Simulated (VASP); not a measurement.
Output of a VASP run:

### OSZICAR
```
       N       E                     dE             d eps       ncg     rms          rms(c)
DAV:   1     0.138570601347E+03    0.13857E+03   -0.11565E+04  1080   0.109E+03
DAV:   2    -0.249427365666E+02   -0.16351E+03   -0.15729E+03  1520   0.205E+02
DAV:   3    -0.353617845267E+02   -0.10419E+02   -0.10359E+02  1312   0.592E+01
DAV:   4    -0.355983367888E+02   -0.23655E+00   -0.23592E+00  1432   0.101E+01
DAV:   5    -0.356038444500E+02   -0.55077E-02   -0.55059E-02  1308   0.151E+00    0.184E+01
DAV:   6    -0.346310859776E+02    0.97276E+00   -0.15770E+00  1288   0.616E+00    0.105E+01
DAV:   7    -0.344585660392E+02    0.17252E+00   -0.11695E+00  1224   0.528E+00    0.281E+00
DAV:   8    -0.344466074097E+02    0.11959E-01   -0.13737E-01  1268   0.214E+00    0.916E-01
DAV:   9    -0.344466897388E+02   -0.82329E-04   -0.43608E-03  1272   0.403E-01    0.453E-01
DAV:  10    -0.344463669238E+02    0.32281E-03   -0.25099E-03  1268   0.270E-01    0.960E-02
DAV:  11    -0.344463433510E+02    0.23573E-04   -0.22115E-04  1272   0.999E-02    0.751E-02
DAV:  12    -0.344463428794E+02    0.47161E-06   -0.18935E-05  1288   0.257E-02    0.325E-02
DAV:  13    -0.344463457484E+02   -0.28690E-05   -0.80377E-06  1276   0.167E-02    0.466E-02
DAV:  14    -0.344463437218E+02    0.20266E-05   -0.36405E-06  1280   0.116E-02    0.388E-03
DAV:  15    -0.344463437214E+02    0.36607E-09   -0.67305E-07  1284   0.432E-03    0.361E-03
DAV:  16    -0.344463437009E+02    0.20498E-07   -0.51180E-08  1280   0.138E-03    0.249E-03
DAV:  17    -0.344463436943E+02    0.66188E-08   -0.13708E-08   804   0.691E-04
   1 F= -.34446344E+02 E0= -.34446344E+02  d E =-.344463E+02
       N       E                     dE             d eps       ncg     rms          rms(c)
DAV:   1    -0.344463442238E+02   -0.52282E-06   -0.39907E-05  1124   0.325E-02    0.296E-03
DAV:   2    -0.344463444114E+02   -0.18762E-06   -0.22027E-06  1432   0.863E-03    0.140E-03
DAV:   3    -0.344463444036E+02    0.78094E-08   -0.28878E-08  1128   0.123E-03
   2 F= -.34446344E+02 E0= -.34446344E+02  d E =-.709250E-06
       N       E                     dE             d eps       ncg     rms          rms(c)
DAV:   1    -0.344463449346E+02   -0.52322E-06   -0.12900E-04  1088   0.582E-02    0.387E-03
DAV:   2    -0.344463455213E+02   -0.58674E-06   -0.69434E-06  1460   0.152E-02    0.243E-03
DAV:   3    -0.344463454998E+02    0.21536E-07   -0.84894E-08  1296   0.205E-03    0.211E-03
DAV:   4    -0.344463454831E+02    0.16669E-07   -0.49147E-08  1164   0.125E-03    0.981E-04
DAV:   5    -0.344463454832E+02   -0.50932E-10   -0.12126E-08   712   0.649E-04
   3 F= -.34446345E+02 E0= -.34446345E+02  d E =-.107962E-05
       N       E                     dE             d eps       ncg     rms          rms(c)
DAV:   1    -0.344463381430E+02    0.73401E-05   -0.20655E-03  1080   0.233E-01    0.163E-02
DAV:   2    -0.344463478392E+02   -0.96962E-05   -0.11326E-04  1448   0.614E-02    0.950E-03
DAV:   3    -0.344463474821E+02    0.35718E-06   -0.13960E-06  1372   0.834E-03    0.817E-03
DAV:   4    -0.344463472115E+02    0.27055E-06   -0.82903E-07  1276   0.508E-03    0.387E-03
DAV:   5    -0.344463472136E+02   -0.20927E-08   -0.19145E-07  1376   0.238E-03    0.785E-04
DAV:   6    -0.344463472152E+02   -0.15775E-08   -0.15395E-08   884   0.739E-04
   4 F= -.34446347E+02 E0= -.34446347E+02  d E =-.173200E-05
```

File OUTCAR:
```
------------------------ aborting loop because EDIFF is reached ----------------------------------------
  FORCE on cell =-STRESS in cart. coord.  units (eV):
  Direction    XX          YY          ZZ          XY          YZ          ZX
  --------------------------------------------------------------------------------------
  Total       -0.1004212      0.0770559     -0.0860685      0.0000000     -0.0000000      0.0000000
  in kB       -1.1824086      0.9072937     -1.0134127      0.0000000     -0.0000000      0.0000000
  external PRESSURE =      -0.4295092 kB  Pullay stress =       0.0000000 kB
  volume of cell :      136.07
      direct lattice vectors                 reciprocal lattice vectors
    -2.746078398  2.725153872  4.545739193     0.000000000  0.183475878  0.109993112
     2.746078398 -2.725153872  4.545739193     0.182077832  0.000000000  0.109993112
     2.746078398  2.725153872 -4.545739193     0.182077832  0.183475878  0.000000000
 POSITION                                       TOTAL-FORCE (eV/Angst)
 -----------------------------------------------------------------------------------
      4.11912      0.00000      0.00000        -0.000000      0.000000      0.000000
      1.37304      0.00000      0.00000         0.000000      0.000000      0.000000
      2.74608      1.54938      3.42453        -0.000000      0.000043      0.000154
      2.74608      1.17578     -1.12121        -0.000000     -0.000043      0.000154
     -0.00000      1.54938      5.66695         0.000000      0.000043     -0.000154
      0.00000      1.17578      1.12121         0.000000     -0.000043     -0.000154
 -----------------------------------------------------------------------------------
    total drift:                               -0.000000     -0.000000      0.000000
  FREE ENERGIE OF THE ION-ELECTRON SYSTEM (eV)
  ---------------------------------------------------
  free  energy   TOTEN  =       -34.4463472152 eV

  energy  without entropy=      -34.4463472152  energy(sigma->0) =      -34.44634722

 reached required accuracy - stopping structural energy minimisation
```
(Selected blocks of OUTCAR.)

File POSCAR:
```
SiS2
1
   -2.7460783981     2.7251538717     4.5457391930
    2.7460783981    -2.7251538717     4.5457391930
    2.7460783981     2.7251538717    -4.5457391930
Si S
2 4
Direct
  1.0000000000   0.7500000000   0.7500000000
  1.0000000000   0.2500000000   0.2500000000
  0.6608989471   0.8767492965   0.7841496506
  0.0925996459   0.3767492965   0.7158503494
  0.9074003541   0.6232507035   0.2841496506
  0.3391010529   0.1232507035   0.2158503494
```

Q: Reconstruct the remaining input files.

A: Several could match; the one computed here: the input of the run itself, LDA (Ceperley-Alder, Perdew-Zunger), plane waves, VASP's LDA PAW potentials (set 64).

### KPOINTS
```
Automatic mesh
0
Gamma
5 5 5
0 0 0
```

INCAR:
```
NELM = 100   ! most electronic steps
LCHARG = .FALSE.
SIGMA = 0.05   ! width (eV)
PREC = Accurate
SYSTEM = SiS2
EDIFFG = -0.001
NSW = 30
ISIF = 2   ! forces and stress, cell fixed
ALGO = Normal
LREAL = .FALSE.   ! projection in real space or not
ISMEAR = 0   ! Gaussian
ENCUT = 400   ! plane-wave cut-off (eV)
EDIFF = 1E-8   ! SCF stop (eV)
IBRION = 1   ! quasi-Newton
LASPH = .TRUE.   ! aspherical one-centre terms
LWAVE = .FALSE.
```

POTCAR, in this order: Si S (LDA.64 set). Program: vasp_std.

The compound is SiS2 in the sg72 structure. This run relaxes the ions in a fixed cell. Symmetry was kept, so distortions that lower it aren't found. The start is the result of an earlier pass.
